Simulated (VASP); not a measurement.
An input for Quantum ESPRESSO's pw.x (written as the equivalent of a VASP run, and not itself run):

```
&CONTROL
  calculation = 'scf'
  pseudo_dir = './pseudo'
  outdir = './out'
  tprnfor = .true.
  tstress = .true.
/
&SYSTEM
  ibrav = 0
  nat = 3
  ntyp = 2
  ecutwfc = 88
  occupations = 'tetrahedra'
  input_dft = 'pbesol'
/
&ELECTRONS
  conv_thr = 7.3e-09
  electron_maxstep = 100
/
ATOMIC_SPECIES
  Na 22.990 Na.upf
  O 15.999 O.upf
CELL_PARAMETERS angstrom
     0.0000000    2.7658664    2.7658664
     2.7658664   -0.0000000    2.7658664
     2.7658664    2.7658664    0.0000000
ATOMIC_POSITIONS crystal
  Na   0.2500000  0.2500000  0.2500000
  Na   0.7500000  0.7500000  0.7500000
  O    0.0000000  0.0000000  0.0000000
K_POINTS automatic
  9 9 9 0 0 0
```

Write the VASP files for the same calculation (PBEsol).

One answer among several that fit: 
File KPOINTS:
```
Automatic mesh
0
Gamma
9 9 9
0 0 0
```

**INCAR**
```
SYSTEM = Na2O
PREC = Accurate; ENCUT = 520; LREAL = .FALSE.
LASPH = .TRUE.
EDIFF = 1E-7; NELM = 100; ALGO = Normal
ISMEAR = -5
GGA = PS
ISIF = 2
LWAVE = .FALSE.; LCHARG = .TRUE.; LORBIT = 11
NEDOS = 601
```

File POSCAR:
```
Na2O
1
    0.0000000000     2.7658664290     2.7658664290
    2.7658664290    -0.0000000000     2.7658664290
    2.7658664290     2.7658664290     0.0000000000
Na O
2 1
Direct
  0.2500000000   0.2500000000   0.2500000000
  0.7500000000   0.7500000000   0.7500000000
  0.0000000000   0.0000000000   0.0000000000
```

POTCAR, in this order: Na_pv O (PBE.64 set). Program: vasp_std.

What does not carry over: the potentials are each code's own (VASP's PAW set, PseudoDojo norm-conserving files in pw.x), so ENCUT and ecutwfc are chosen apart and not converted; conv_thr bounds pw.x's estimated SCF error, while EDIFF bounds the energy change between steps.

The compound is Na2O in the antifluorite structure. It was relaxed first.
